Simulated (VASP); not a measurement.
VASP runs on GaCuSe$_{2}$ (space group I-42d) share one base input (PBE GGA, plane waves, VASP's PBE PAW potentials (set 64)) and change the settings named in each case.

**POSCAR**
```
GaCuSe2
6.8743150
 -0.4105689076   0.4105689076   0.8141660660
  0.4105689076  -0.4105689076   0.8141660660
  0.4105689076   0.4105689076  -0.8141660660
Ga Cu Se
2 2 4
Direct
  0.2500000000   0.7500000000   0.5000000000
  0.5000000000   0.5000000000   0.0000000000
  0.7500000000   0.2500000000   0.5000000000
  0.0000000000   0.0000000000   0.0000000000
  0.1212200000   0.1250000000   0.4962200000
  0.8750000000   0.3712200000   0.9962200000
  0.6287800000   0.6250000000   0.5037800000
  0.3750000000   0.8787800000   0.0037800000
```

File KPOINTS:
```
K-points
0
G
3 3 3
```

**INCAR**
```
ALGO  =  Normal
EDIFF  =  1E-6
ENCUT  =  300
GGA  =  PE
ISIF  =  2
ISMEAR  =  0
LASPH  =  .True.
LCHARG  =  .False.
LMAXMIX  =  4
LREAL  =  .False.
LWAVE  =  .False.
NELM  =  100
PREC  =  Accurate
SIGMA  =  0.1
SYSTEM  =  GaCuSe2
```

POTCAR, in this order: Ga_d Cu Se (PBE.64 set). Program: vasp_std.

```json
[
 {"change": "base run", "E(σ→0) (eV/atom)": "-3.8834", "pressure (GPa)": "0.89", "largest force (eV/Å)": "0.105", "−TS (eV)": "-0.0036"},
 {"change": "GGA removed, POTCAR Ga_d Cu Se (LDA.64 set)", "E(σ→0) (eV/atom)": "-4.5913", "pressure (GPa)": "[?]", "largest force (eV/Å)": "[?]", "−TS (eV)": "[?]"},
 {"change": "GGA_COMPAT = .FALSE., LNONCOLLINEAR = .TRUE., LSORBIT = .TRUE., MAGMOM = 0.0 0.0 0.0 0.0 0.0 0.0 0.0 0.0 0.0 0.0 0.0 0.0 0.0 0.0 0.0 0.0 0.0 0.0 0.0 0.0 0.0 0.0 0.0 0.0, program vasp_ncl", "E(σ→0) (eV/atom)": "-3.8955", "pressure (GPa)": "0.87", "largest force (eV/Å)": "0.112", "−TS (eV)": "-0.0043"},
 {"change": "KPOINTS 5×5×5 Γ-centred mesh", "E(σ→0) (eV/atom)": "-3.8889", "pressure (GPa)": "[?]", "largest force (eV/Å)": "[?]", "−TS (eV)": "[?]"},
 {"change": "LDAU = .TRUE., LDAUJ = 0 0 0, LDAUL = -1 2 -1, LDAUTYPE = 2, LDAUU = 0 1.0 0", "E(σ→0) (eV/atom)": "-3.8035", "pressure (GPa)": "0.87", "largest force (eV/Å)": "0.071", "−TS (eV)": "-0.0019"}
]
```

### Question
What belongs in the gaps?

### Answer

- GGA removed, POTCAR Ga_d Cu Se (LDA.64 set), pressure (GPa): -4.61
- GGA removed, POTCAR Ga_d Cu Se (LDA.64 set), largest force (eV/Å): 0.189
- GGA removed, POTCAR Ga_d Cu Se (LDA.64 set), −TS (eV): -0.0055
- KPOINTS 5×5×5 Γ-centred mesh, pressure (GPa): 0.84
- KPOINTS 5×5×5 Γ-centred mesh, largest force (eV/Å): 0.119
- KPOINTS 5×5×5 Γ-centred mesh, −TS (eV): -0.0008

Energies of different potentials or functionals have different zeros.  At 300 eV the pressure can carry a Pulay error.

Left out are runs that ran out of time, are held back, or changed the cell or the kind of run, fixed moments of cells without a moment, rows past the twelfth, gaps on odd meshes, pressures of charged cells and columns that move by less than the noise.

The structure comes from a computed database's GaCuSe2 entry; how it stands against other phases isn't given here. The cell was not relaxed at this level, forces remain on its atoms, its lattice was scaled by up to 2.5 %.
